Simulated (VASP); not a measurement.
Given:

```
CELL_PARAMETERS angstrom
      3.48687     0.00000     0.00000
     -1.74344     3.01972     0.00000
      0.00000     0.00000    11.76341
ATOMIC_POSITIONS crystal
  Mn 0.33333 0.66667 0.12500
  Mn 0.66667 0.33333 0.62500
  Mn 0.66667 0.33333 0.87500
  Mn 0.33333 0.66667 0.37500
  As 0.00000 0.00000 0.00000
  As 0.00000 0.00000 0.50000
  As 0.33333 0.66667 0.75000
  As 0.66667 0.33333 0.25000
```
Starting moments (μB, in the order of the record's atoms Mn Mn Mn Mn As As As As): 4.0 4.0 4.0 4.0 0.0 0.0 0.0 0.0.

Computed with LDA (Ceperley-Alder, Perdew-Zunger), VASP's LDA PAW potentials (set 64) (plane waves; VASP). Numerical set-up: 300 eV cut-off, 4×4×2 Γ-centred mesh, Fermi-Dirac smearing of 0.10 eV, potentials Mn_pv As.

At this cut-off the stress carries a Pulay error, which pulls relaxed volumes low. The moments were started parallel, and other spin orders were not tried in this run.

Task: Estimate the cell moment, energy per atom (σ→0), pressure, largest force, band gap (on the k-mesh) with the smallest direct gap where there is one.

Result: 
- band gap (on the k-mesh) = none (metal, semimetal or under 0.01 eV)
- cell moment = 10.52 μB
- energy per atom (σ→0) = -7721 meV/atom
- pressure = -8.59 GPa
- largest force = 0.149 eV/Å

Task: Give the moment on each site (PAW-sphere projection).

Result: 
| site | moment (μB) |
|---|---|
| Mn1 | 2.64 |
| Mn2 | 2.64 |
| Mn3 | 2.64 |
| Mn4 | 2.64 |
| As5 | -0.05 |
| As6 | -0.05 |
| As7 | -0.10 |
| As8 | -0.10 |

The structure was generated: MnAs was put into an ordered model structure, which need not be its known phase. The cell was not relaxed at this level. The k-mesh is coarse (spacing up to 0.52 per Å, 2π included), so the numbers may not be converged in it.
